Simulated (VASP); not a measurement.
# Al2SbP (P-4m2) in VASP: single point with PBE

Aim: the single point of Al2SbP with PBE.

All numbers are computed with VASP 6.6.1; they aren't measurements. Logs are shortened: lines on timing, memory, paths and dates and some standing lists are left out, and cuts for length are marked.

**1. The cell of the first run**

The structure is tetragonal, space group P-4m2 (No. 115). The conventional cell has a = 4.060 Å, b = 4.060 Å, c = 5.757 Å, α = 90.00°, β = 90.00°, γ = 90.00°. P (site symmetry -4m2) has 4 Al at 2.40 Å within 3.2 Å. Al (site symmetry 2mm) has 2 P at 2.40 Å and 2 Sb at 2.59 Å within 3.2 Å. Within 3.4 Å of Sb (site symmetry -4m2) lie 4 Al at 2.59 Å.

**2. Single point, PBE (strain -1.3%)**

File INCAR:

```
SYSTEM = Al2SbP
PREC     = Accurate       ! precision mode
ENCUT    = 500            ! plane-wave cutoff, eV
EDIFF    = 1E-6           ! SCF threshold, eV
ISMEAR   = -1             ! smearing method
SIGMA    = 0.02           ! smearing width, eV
LREAL    = .False.        ! projectors in reciprocal space
LASPH    = .True.         ! aspherical terms in the spheres
NELM     = 120            ! most SCF steps
ALGO     = Normal         ! electronic algorithm
ISIF     = 2              ! what is computed and relaxed
LWAVE    = .False.        ! write WAVECAR
LCHARG   = .False.        ! write CHGCAR
GGA      = PE             ! functional
NBANDS   = 16             ! bands
GGA_COMPAT= .False.
```

File KPOINTS:

```
Automatic mesh
0
Gamma
  6 6 4
  0 0 0
```

File POSCAR:

```
Al2SbP
1.0
    4.0603105116      0.0000000000      0.0000000000
    0.0000000000      4.0603105116      0.0000000000
    0.0000000000      0.0000000000      5.7567977176
P Al Sb
1 2 1
Direct
    0.0000000000      0.0000000000      0.0000000000
    0.0000000000      0.5000000000      0.7783216278
    0.5000000000      0.0000000000      0.2216783722
    0.5000000000      0.5000000000      0.5000000000
```

Potentials or basis: VASP PAW PBE potentials, release 64 (P, Al, Sb).

On the command line:

```console
> cat potpaw_PBE.64/P/POTCAR potpaw_PBE.64/Al/POTCAR potpaw_PBE.64/Sb/POTCAR > POTCAR
> mpirun -np 1 vasp_std > vasp.out
```

OUTCAR:

```text
SYSTEM = Al2SbP
   PREC = Accurate
   ENCUT = 500
   EDIFF = 1E-6
   ISMEAR = -1
   LREAL = .False.
   LASPH = .True.
   NELM = 120
   ISIF = 2
   GGA = PE

 ion  position               nearest neighbor table
   1  0.000  0.000  0.000-   2 2.40   3 2.40   2 2.40   3 2.40
   2  0.000  0.500  0.778-   1 2.40   1 2.40   4 2.59   4 2.59
   3  0.500  0.000  0.222-   1 2.40   1 2.40   4 2.59   4 2.59
   4  0.500  0.500  0.500-   2 2.59   3 2.59   3 2.59   2 2.59

  LATTYP: Found a simple tetragonal cell.
 ALAT       =     4.0603105116
 C/A-ratio  =     1.4178220363

  Lattice vectors:

 A1 = (   4.0603105116,   0.0000000000,   0.0000000000)
 A2 = (   0.0000000000,   4.0603105116,   0.0000000000)
 A3 = (   0.0000000000,   0.0000000000,   5.7567977176)

Analysis of symmetry for initial positions (statically):
=====================================================================
 Subroutine PRICEL returns:
 Original cell was already a primitive cell.

 Routine SETGRP: Setting up the symmetry group for a
 simple tetragonal supercell.

 Subroutine GETGRP returns: Found  8 space group operations
 (whereof  8 operations were pure point group operations)
 out of a pool of 16 trial point group operations.

The static configuration has the point symmetry D_2d.

Analysis of symmetry for dynamics (positions and initial velocities):
=====================================================================
 Subroutine PRICEL returns:
 Original cell was already a primitive cell.

 Routine SETGRP: Setting up the symmetry group for a
 simple tetragonal supercell.

 Subroutine GETGRP returns: Found  8 space group operations
 (whereof  8 operations were pure point group operations)
 out of a pool of 16 trial point group operations.

The dynamic configuration has the point symmetry D_2d.

 Subroutine INISYM returns: Found  8 space group operations
 (whereof  8 operations are pure point group operations),
 and found     1 'primitive' translations

----------------------------------------------------------------------------------------

                                     Primitive cell

  volume of cell :      94.9073

  direct lattice vectors                    reciprocal lattice vectors
     4.060310512  0.000000000  0.000000000     0.246286583  0.000000000  0.000000000
     0.000000000  4.060310512  0.000000000     0.000000000  0.246286583  0.000000000
     0.000000000  0.000000000  5.756797718     0.000000000  0.000000000  0.173707684

  length of vectors
     4.060310512  4.060310512  5.756797718     0.246286583  0.246286583  0.173707684

  position of ions in fractional coordinates (direct lattice)
     0.000000000  0.000000000  0.000000000
     0.000000000  0.500000000  0.778321628
     0.500000000  0.000000000  0.221678372
     0.500000000  0.500000000  0.500000000

  ion indices of the primitive-cell ions
   primitive index   ion index
                 1           1
                 2           2
                 3           3
                 4           4

----------------------------------------------------------------------------------------

 KPOINTS: Automatic mesh

Automatic generation of k-mesh.
 Grid dimensions read from file:
 generate k-points for:    6    6    4

 Generating k-lattice:

  Cartesian coordinates                     Fractional coordinates (reciprocal lattice)
     0.041047764  0.000000000  0.000000000     0.166666667  0.000000000  0.000000000
     0.000000000  0.041047764  0.000000000     0.000000000  0.166666667  0.000000000
     0.000000000  0.000000000  0.043426921     0.000000000  0.000000000  0.250000000

  Length of vectors
     0.041047764  0.041047764  0.043426921

  Shift w.r.t. Gamma in fractional coordinates (k-lattice)
     0.000000000  0.000000000  0.000000000

 Subroutine IBZKPT returns following result:
 ===========================================

 Found     30 irreducible k-points:

 Following reciprocal coordinates:
            Coordinates               Weight
  0.000000  0.000000  0.000000      1.000000
  0.166667  0.000000  0.000000      4.000000
  0.333333  0.000000  0.000000      4.000000
  0.500000  0.000000  0.000000      2.000000
  0.166667  0.166667  0.000000      4.000000
  0.333333  0.166667  0.000000      8.000000
[... 16 lines left out ...]
  0.333333  0.000000  0.500000      4.000000
  0.500000  0.000000  0.500000      2.000000
 [... further k-points ...]
   k-points           NKPTS =     30   k-points in BZ     NKDIM =     30   number of bands    NBANDS=     16
   number of dos      NEDOS =    301   number of ions     NIONS =      4
   total plane-waves  NPLWV =  37800
   dimension x,y,z NGX =    30 NGY =   30 NGZ =   42
   dimension x,y,z NGXF=    60 NGYF=   60 NGZF=   84
   ions per type =               1   2   1
   NGX,Y,Z   is equivalent  to a cutoff of  12.28, 12.28, 12.13 a.u.
   NGXF,Y,Z  is equivalent  to a cutoff of  24.57, 24.57, 24.26 a.u.
 SYSTEM =  Al2SbP
   PREC   = accura    normal or accurate (medium, high low for compatibility)
   ISTART =      0    job   : 0-new  1-cont  2-samecut
   ICHARG =      2    charge: 1-file 2-atom 10-const
   ISPIN  =      1    spin polarized calculation?
   LNONCOLLINEAR =      F non collinear calculations
   LSORBIT =      F    spin-orbit coupling
   LASPH  =      T    aspherical Exc in radial PAW
   ENCUT  =  500.0 eV  36.75 Ry    6.06 a.u.   7.40  7.40 10.50*2*pi/ulx,y,z
   NELM   =    120;   NELMIN=  2; NELMDL= -5     # of ELM steps
   EDIFF  = 0.1E-05   stopping-criterion for ELM
   LREAL  =      F    real-space projection
   EDIFFG = 0.1E-04   stopping-criterion for IOM
   NSW    =      0    number of steps for IOM
   IBRION =     -1    ionic relax: 0-MD 1-quasi-New 2-CG
   NFREE  =      0    steps in history (QN), initial steepest desc. (CG)
   ISIF   =      2    stress and relaxation
   ISYM   =      2    0-nonsym 1-usesym 2-fastsym
   POTIM  = 0.5000    time-step for ionic-motion
   TEBEG  =    0.0;   TEEND  =   0.0 temperature during run
   PSTRESS=    0.0 pullay stress
   NELECT =      16.0000    total number of electrons
   NUPDOWN=      -1.0000    fix difference up-down
   EMIN   =  10.00;   EMAX   =-10.00  energy-range for DOS
   EFERMI =   0.00;   METHOD = LEGACY
   ISMEAR =    -1;   SIGMA  =   0.02  broadening in eV -4-tet -1-fermi 0-gaus
   EFERMI_NEDOS =   21; number of points for ismear=-14 and -15
   IALGO  =     38    algorithm
   IMIX   =      4    mixing-type and parameters
     AMIX     =   0.40;   BMIX     =  1.00
     AMIX_MAG =   1.60;   BMIX_MAG =  1.00
  volume/ion in A,a.u.               =      23.73       160.12
  Fermi-wavevector in a.u.,A,eV,Ry     =   0.904375  1.709020 11.128115  0.817893
  Thomas-Fermi vector in A             =   2.027814
   LORBIT       =      0    0 simple, 1 ext, 2 COOP (PROOUT), +10 PAW based schemes
   GGA     = PE    functional components
   LHFCALC =     F    Hartree Fock is set to
   AEXX    =    0.0000 exact exchange contribution
   IVDW    =     0    specifies the selected vdW correction
   LEPSILON=     F    determine dielectric tensor
   LRPA    =     F    only Hartree local field effects (RPA)
 non-spin polarized calculation
  energy-cutoff  :      500.00
  volume of cell :       94.91
 maximum number of plane-waves:      2445
 NGX is ok and might be reduce to    30
   NGX = 15   NGY = 15   NGZ = 21

 number of electron      15.9999998 magnetization

 Free energy of the ion-electron system (eV)
  ---------------------------------------------------
  ext. energy  EPLUGINS =         0.00000000
  ---------------------------------------------------
  free energy    TOTEN  =       -18.20444577 eV

  energy without entropy =      -18.20444576  energy(sigma->0) =      -18.20444576

 E-fermi :   5.6421     XC(G=0):  -9.0469

 val. band max:        5.3433721754   @ k =   0.0000   0.0000   0.0000
 cond. band min:       5.9283592973   @ k =   0.5000   0.5000   0.0000
 fundamental gap:      0.5849871219
 Fermi energy:         5.6421201859

 k-point     1 :       0.0000    0.0000    0.0000
  band No.  band energies     occupation
      1      -6.3585      2.00000
      2      -3.8977      2.00000
      3      -0.4702      2.00000
      4       2.5354      2.00000
      5       2.5354      2.00000
      6       5.0035      2.00000
[... 8 lines left out ...]
     15      12.9694      0.00000
     16      13.0851      0.00000

 k-point     2 :       0.1667    0.0000    0.0000
  band No.  band energies     occupation
      1      -6.1805      2.00000
      2      -3.8774      2.00000
      3      -0.3465      2.00000
      4       1.7742      2.00000
      5       2.6749      2.00000
      6       3.8913      2.00000
[... 8 lines left out ...]
     15      12.0761      0.00000
     16      12.9467      0.00000

 k-point     3 :       0.3333    0.0000    0.0000
  band No.  band energies     occupation
      1      -5.7082      2.00000
      2      -3.9863      2.00000
      3      -0.1025      2.00000
      4       1.2525      2.00000
      5       2.0878      2.00000
      6       3.0193      2.00000
[... 8 lines left out ...]
     15      11.4478      0.00000
     16      12.4328      0.00000

 k-point     4 :       0.5000    0.0000    0.0000
  band No.  band energies     occupation
      1      -5.3247      2.00000
      2      -4.2288      2.00000
      3       0.3522      2.00000
      4       0.6784      2.00000
      5       2.1256      2.00000
      6       2.1345      2.00000
[... 8 lines left out ...]
     15      11.3208      0.00000
     16      11.5070      0.00000
[... 324 lines left out ...]
 k-point    22 :       0.1667    0.0000    0.5000
  band No.  band energies     occupation
      1      -5.7706      2.00000
      2      -4.7476      2.00000
      3       0.9194      2.00000
      4       1.5718      2.00000
      5       2.9546      2.00000
      6       3.1850      2.00000
[... 8 lines left out ...]
     15      10.4789      0.00000
     16      11.1127      0.00000

 k-point    23 :       0.3333    0.0000    0.5000
  band No.  band energies     occupation
      1      -5.4512      2.00000
      2      -4.3250      2.00000
      3      -0.3196      2.00000
      4       0.3426      2.00000
      5       3.1660      2.00000
      6       3.7462      2.00000
[... 8 lines left out ...]
     15      11.3045      0.00000
     16      12.8357      0.00000

 k-point    24 :       0.5000    0.0000    0.5000
  band No.  band energies     occupation
      1      -5.2554      2.00000
      2      -4.0460      2.00000
      3      -0.8515      2.00000
      4      -0.3152      2.00000
      5       3.2855      2.00000
      6       4.1217      2.00000
[... 8 lines left out ...]
     15      11.8849      0.00000
     16      12.9058      0.00000

 [... further k-points ...]

------------------------ aborting loop because EDIFF is reached ----------------------------------------

  FORCE on cell =-STRESS in cart. coord.  units (eV):
  Direction    XX          YY          ZZ          XY          YZ          ZX
  --------------------------------------------------------------------------------------
  -------------------------------------------------------------------------------------
  Total        2.5612105      2.5612105      2.5751222      0.0000000      0.0000000      0.0000000
  in kB       43.2370839     43.2370839     43.4719332      0.0000000      0.0000000      0.0000000
  external PRESSURE =      43.3153670 kB  Pullay stress =       0.0000000 kB

 VOLUME and BASIS-vectors are now :
 -----------------------------------------------------------------------------
  energy-cutoff  :      500.00
  volume of cell :       94.91
      direct lattice vectors                 reciprocal lattice vectors
     4.060310512  0.000000000  0.000000000     0.246286583  0.000000000  0.000000000
     0.000000000  4.060310512  0.000000000     0.000000000  0.246286583  0.000000000
     0.000000000  0.000000000  5.756797718     0.000000000  0.000000000  0.173707684

 POSITION                                       TOTAL-FORCE (eV/Angst)
 -----------------------------------------------------------------------------------
      0.00000      0.00000      0.00000        -0.000000      0.000000      0.000000
      0.00000      2.03016      4.48064        -0.000000      0.000000      0.111535
      2.03016      0.00000      1.27616         0.000000      0.000000     -0.111535
      2.03016      2.03016      2.87840        -0.000000     -0.000000      0.000000
 -----------------------------------------------------------------------------------
    total drift:                               -0.000000     -0.000000     -0.000000

  FREE ENERGIE OF THE ION-ELECTRON SYSTEM (eV)
  ---------------------------------------------------
  free  energy   TOTEN  =       -18.2044457685 eV

  energy  without entropy=      -18.2044457613  energy(sigma->0) =      -18.20444576
```

It took 61 s on 1 thread of Intel Xeon (Emerald Rapids), shared host; peak memory 0.21 GiB.

Results:

* Free energy: -18.2044 eV
* Pressure: 4.3 GPa
* Largest force: 0.112 eV/Å
* Band gap on the k mesh: 0.58 eV (least direct gap 0.61 eV)

Forces in eV/Å, atoms in the order of the input:
```
P    0.000  0.000  0.000
Al   0.000  0.000  0.112
Al   0.000  0.000 -0.112
Sb   0.000  0.000  0.000
```

Levels at points of the mesh, in eV from the valence-band top:
```tsv
k point	band 6	band 7	band 8	band 9	band 10	band 11
(0.00, 0.00, 0.00)	-0.34	0.00	0.00	0.61	1.44	2.77
(0.50, 0.00, 0.00)	-3.21	-2.09	-0.40	2.23	3.32	4.82
(0.50, 0.50, 0.00)	-2.50	-2.50	-2.21	0.58	1.44	1.61
(0.00, 0.00, 0.50)	-2.48	-0.90	-0.90	1.62	1.76	3.43
(0.50, 0.00, 0.50)	-1.22	-1.13	-0.23	1.29	2.25	3.64
(0.50, 0.50, 0.50)	-3.48	-3.22	-3.19	3.79	3.90	4.83
```

Caveat: the cell differs from its parent crystal (strain -1.3%); the cell stands under pressure; semilocal functionals underestimate gaps, and a narrow one can read as zero; spin-orbit coupling is left out, which moves the levels of the heavy elements. A k mesh can miss the band edges.
